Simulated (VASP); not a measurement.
Consider the following.

```
CELL_PARAMETERS angstrom
      2.10630    -3.64822     0.00000
      2.10630     3.64822     0.00000
      0.00000     0.00000     5.90580
ATOMIC_POSITIONS crystal
  Mn 0.00000 0.00000 0.50000
  Mn 0.00000 0.00000 0.00000
  Sb 0.33333 0.66667 0.25000
  Sb 0.66667 0.33333 0.75000
```
Starting moments (μB, in the order of the record's atoms Mn Mn Sb Sb): 3.6 3.6 0.0 0.0.

These are PBE GGA, VASP's PBE PAW potentials (set 64) (plane waves; VASP) values and carry that method's errors. Settings: 500 eV cut-off, 8×8×5 Γ-centred mesh, first-order Methfessel-Paxton smearing of 0.10 eV, potentials Mn_pv Sb.

The moments were started parallel, and other spin orders were not tried in this run. Unless said otherwise, spin-orbit coupling is left out, though it shifts the bands of the heavy elements here.

**Question.** What does the run give for the cell moment, energy per atom (σ→0), pressure, band gap (on the k-mesh) with the smallest direct gap where there is one?

**Answer.** 
| Item | Value |
|---|---|
| band gap (on the k-mesh) | none (metal, semimetal or under 0.01 eV) |
| cell moment | 7.08 μB |
| energy per atom (σ→0) | -631.9 kJ/mol-atom |
| pressure | -5.04 GPa |

**Question.** Give the moment on each site (PAW-sphere projection).

**Answer.** 
| site | moment (μB) |
|---|---|
| Mn1 | 3.57 |
| Mn2 | 3.57 |
| Sb3 | -0.13 |
| Sb4 | -0.13 |

Only differences to runs with the same potentials and settings are physical.

The compound is MnSb in the NiAs type structure. The cell was not relaxed at this level. The run is one of a series of settings (ENCUT = 500 against the base run), some of them coarse on purpose.
